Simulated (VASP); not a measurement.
Computed with vdW-DF2, VASP's PBE PAW potentials (set 64) (plane waves; VASP).

VASP input:

### POSCAR
```
EuO
1
   -0.0000000000     2.5422519330     2.5422519330
    2.5422519330     0.0000000000     2.5422519330
    2.5422519330     2.5422519330    -0.0000000000
Eu O
1 1
Direct
  0.0000000000   0.0000000000   0.0000000000
  0.5000000000   0.5000000000   0.5000000000
```

### KPOINTS
```
Automatic
0
Gamma
  8 8 8
0 0 0
```

### INCAR
```
AGGAC = 0.0
ALGO = Normal
EDIFF = 1E-6
EDIFFG = -0.01
ENCUT = 520
GGA = ML
IBRION = 2
ISIF = 3
ISMEAR = 0
LASPH = T
LCHARG = F
LMAXMIX = 6
LREAL = F
LUSE_VDW = T
LWAVE = F
NELM = 100
NSW = 60
PREC = Accurate
SIGMA = 0.05
SYSTEM = EuO
ZAB_VDW = -1.8867
```

POTCAR, in this order: Eu_2 O (PBE.64 set). Program: vasp_std.

The 4f electrons are frozen in the core of the lanthanide potential, so 4f levels, which can set the real gap, and their magnetism are missing.

Q: Estimate the energy per atom (σ→0), band gap (on the k-mesh).

A: 
```json
{
 "energy per atom (σ→0)": "-4.584 eV/atom",
 "band gap (on the k-mesh)": "2.96 eV"
}
```

### OSZICAR
```
...
DAV:   7    -0.917463267846E+01    0.14867E+00   -0.87557E-01   978   0.853E+00    0.891E+00
DAV:   8    -0.916853859073E+01    0.60941E-02   -0.15088E-01   945   0.515E+00    0.677E-01
DAV:   9    -0.916804065070E+01    0.49794E-03   -0.24417E-03   875   0.563E-01    0.177E-01
DAV:  10    -0.916838413692E+01   -0.34349E-03   -0.10604E-03   881   0.437E-01    0.110E-01
DAV:  11    -0.916838809911E+01   -0.39622E-05   -0.10653E-04   901   0.124E-01    0.265E-02
DAV:  12    -0.916839246803E+01   -0.43689E-05   -0.11049E-05   701   0.478E-02    0.374E-03
DAV:  13    -0.916839290402E+01   -0.43599E-06   -0.11314E-06   768   0.126E-02
   1 F= -.91683929E+01 E0= -.91683929E+01  d E =-.916839E+01
```

The compound is EuO in the rock salt structure. It was relaxed first. The start is the result of an earlier pass.
